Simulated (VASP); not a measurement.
VASP ran on this input.

POSCAR:
```
Li2S
1
    0.0000000000     2.9172000000     2.9172000000
    2.9172000000     0.0000000000     2.9172000000
    2.9172000000     2.9172000000     0.0000000000
Li S
2 1
Direct
  0.2500000000   0.2500000000   0.2500000000
  0.7500000000   0.7500000000   0.7500000000
  0.0000000000   0.0000000000   0.0000000000
```

INCAR:
```
SYSTEM = Li2S
PREC = Accurate
ENCUT = 520
EDIFF = 1E-6
NELM = 100
ALGO = Normal
LREAL = .FALSE.
LASPH = .TRUE.
ISMEAR = 1
SIGMA = 0.3
GGA = PE
LWAVE = .FALSE.
LCHARG = .FALSE.
ISIF = 2
```

File KPOINTS:
```
Automatic mesh
0
Gamma
5 5 5
0 0 0
```

POTCAR, in this order: Li_sv S (PBE.64 set). Program: vasp_std.

Q: One choice in this input is risky. Which, and does it do harm here?

A: The risk: Methfessel-Paxton smearing was used on a material with a gap. Here it does no harm: the run (PBE GGA, plane waves, VASP's PBE PAW potentials (set 64)) converges to the same energy and pressure as with the safe setting.
OSZICAR:
```
       N       E                     dE             d eps       ncg     rms          rms(c)
DAV:   1     0.393292369850E+02    0.39329E+02   -0.54990E+03   200   0.115E+03
DAV:   2    -0.692097131339E+01   -0.46250E+02   -0.44328E+02   288   0.188E+02
DAV:   3    -0.120110452498E+02   -0.50901E+01   -0.50787E+01   310   0.565E+01
DAV:   4    -0.122760733953E+02   -0.26503E+00   -0.26480E+00   334   0.127E+01
DAV:   5    -0.122811857005E+02   -0.51123E-02   -0.51120E-02   276   0.174E+00    0.373E+00
DAV:   6    -0.119672659998E+02    0.31392E+00   -0.73309E-01   208   0.381E+00    0.282E+00
DAV:   7    -0.119544347225E+02    0.12831E-01   -0.19645E-01   270   0.219E+00    0.172E+00
DAV:   8    -0.119668498757E+02   -0.12415E-01   -0.37349E-02   270   0.133E+00    0.583E-01
DAV:   9    -0.119660042893E+02    0.84559E-03   -0.26910E-03   260   0.288E-01    0.253E-01
DAV:  10    -0.119667381631E+02   -0.73387E-03   -0.17672E-03   214   0.255E-01    0.143E-01
DAV:  11    -0.119667413289E+02   -0.31659E-05   -0.67555E-05   294   0.706E-02    0.408E-02
DAV:  12    -0.119667501413E+02   -0.88124E-05   -0.12468E-05   216   0.251E-02    0.126E-02
DAV:  13    -0.119667499099E+02    0.23143E-06   -0.32731E-06   312   0.109E-02
   1 F= -.11966750E+02 E0= -.11969694E+02  d E =0.883288E-02
```

The compound is Li2S in the antifluorite structure. The cell was not relaxed at this level.
